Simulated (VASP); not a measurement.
A convergence study with VASP on CeO₂ (fluorite): a few settings are varied, all else stays as given below, so the limit is that of these other settings. The cell's lengths are 1 % over those of the tabulated start and one atom is moved, so it is off equilibrium.

```xyz
3
Lattice="0.0000 2.7321 2.7321 2.7321 0.0000 2.7321 2.7321 2.7321 0.0000" Properties=species:S:1:pos:R:3 pbc="T T T"
Ce     0.0000     0.0000     0.0000
O      1.3660     1.3660     1.3660
O      4.1587     4.0981     4.0981
```

Calculation: LDA (Ceperley-Alder, Perdew-Zunger), VASP's LDA PAW potentials (set 64) (plane waves; VASP). The last row used: 700 eV cut-off, 6×6×6 Γ-centred mesh, Gaussian smearing of 0.050 eV, potentials Ce O.

```json
[
 {"setting": "ALGO = Normal, EDIFF = 1E-2", "E (eV/atom)": "-9.5958", "pressure (GPa)": "-1.53", "largest force (eV/Å)": "0.378", "electronic steps": "24"},
 {"setting": "ALGO = Normal, EDIFF = 1E-3", "E (eV/atom)": "-9.5946", "pressure (GPa)": "-5.77", "largest force (eV/Å)": "0.380", "electronic steps": "26"},
 {"setting": "ALGO = Normal, EDIFF = 1E-4", "E (eV/atom)": "-9.5947", "pressure (GPa)": "-5.83", "largest force (eV/Å)": "0.380", "electronic steps": "26"},
 {"setting": "ALGO = Normal, EDIFF = 1E-5", "E (eV/atom)": "-9.5942", "pressure (GPa)": "-10.16", "largest force (eV/Å)": "0.384", "electronic steps": "30"},
 {"setting": "ALGO = Normal, EDIFF = 1E-6", "E (eV/atom)": "-9.5942", "pressure (GPa)": "-10.27", "largest force (eV/Å)": "0.384", "electronic steps": "33"},
 {"setting": "ALGO = Normal, EDIFF = 1E-7", "E (eV/atom)": "-9.5942", "pressure (GPa)": "-10.20", "largest force (eV/Å)": "0.384", "electronic steps": "38"},
 {"setting": "ALGO = Normal, EDIFF = 1E-8", "E (eV/atom)": "-9.5942", "pressure (GPa)": "-10.17", "largest force (eV/Å)": "0.384", "electronic steps": "41"},
 {"setting": "ALGO = Normal, EDIFF = 1E-9", "E (eV/atom)": "-9.5942", "pressure (GPa)": "-10.18", "largest force (eV/Å)": "0.384", "electronic steps": "42"},
 {"setting": "ALGO = Fast, EDIFF = 1E-2", "E (eV/atom)": "-8.1424", "pressure (GPa)": "-13.04", "largest force (eV/Å)": "0.499", "electronic steps": "32"},
 {"setting": "ALGO = Fast, EDIFF = 1E-3", "E (eV/atom)": "-8.1543", "pressure (GPa)": "10.47", "largest force (eV/Å)": "0.446", "electronic steps": "78"},
 {"setting": "ALGO = All, EDIFF = 1E-3", "E (eV/atom)": "-9.5937", "pressure (GPa)": "-10.37", "largest force (eV/Å)": "0.379", "electronic steps": "22"},
 {"setting": "ALGO = All, EDIFF = 1E-4", "E (eV/atom)": "-9.5941", "pressure (GPa)": "-10.07", "largest force (eV/Å)": "0.385", "electronic steps": "29"},
 {"setting": "ALGO = All, EDIFF = 1E-5", "E (eV/atom)": "-9.5942", "pressure (GPa)": "-10.21", "largest force (eV/Å)": "0.384", "electronic steps": "34"},
 {"setting": "ALGO = All, EDIFF = 1E-6", "E (eV/atom)": "-9.5942", "pressure (GPa)": "-10.17", "largest force (eV/Å)": "0.384", "electronic steps": "41"},
 {"setting": "ALGO = All, EDIFF = 1E-7", "E (eV/atom)": "-9.5942", "pressure (GPa)": "-10.18", "largest force (eV/Å)": "0.384", "electronic steps": "49"},
 {"setting": "ALGO = All, EDIFF = 1E-8", "E (eV/atom)": "-9.5942", "pressure (GPa)": "-10.18", "largest force (eV/Å)": "0.384", "electronic steps": "58"},
 {"setting": "ALGO = All, EDIFF = 1E-9", "E (eV/atom)": "-9.5942", "pressure (GPa)": "-10.18", "largest force (eV/Å)": "0.384", "electronic steps": "66"}
]
```

Left out are rungs that failed or repeat a setting and relaxations that didn't move; long series are thinned to 24 rows. The two rows with ALGO = Fast stopped far above all others in energy: they did not reach the ground state, so their pressures and forces are not those of the ground state either.

The compound is CeO2 in the fluorite structure. The cell was not relaxed at this level, it is distorted from the ideal structure. The run is not spin-polarised, so no magnetic state was tried.
